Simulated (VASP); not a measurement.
Method: PBEsol GGA, VASP's PBE PAW potentials (set 64) (plane waves; VASP).

Gaps are without spin-orbit coupling.

```
Item                                                  Result
---------------------------------------------  -------------
volume per atom                                10.54 Å³/atom
band gap (over mesh and band path)                   3.75 eV
smallest direct gap (over mesh and band path)        3.75 eV
Hill bulk modulus                                  2720 kbar
Hill shear modulus                                   122 GPa
```

Problem. Which relaxed crystal gives these values?
A. BeTe, F-43m (216)
B. BaF2, Fm-3m (225)
C. ZnCdSe2, R3m (160)
D. HfO2, Fm-3m (225)

Solution. D, HfO2, Fm-3m (225). This is the high-temperature cubic phase, held in its symmetry during relaxation; the ground state of HfO2 is monoclinic.
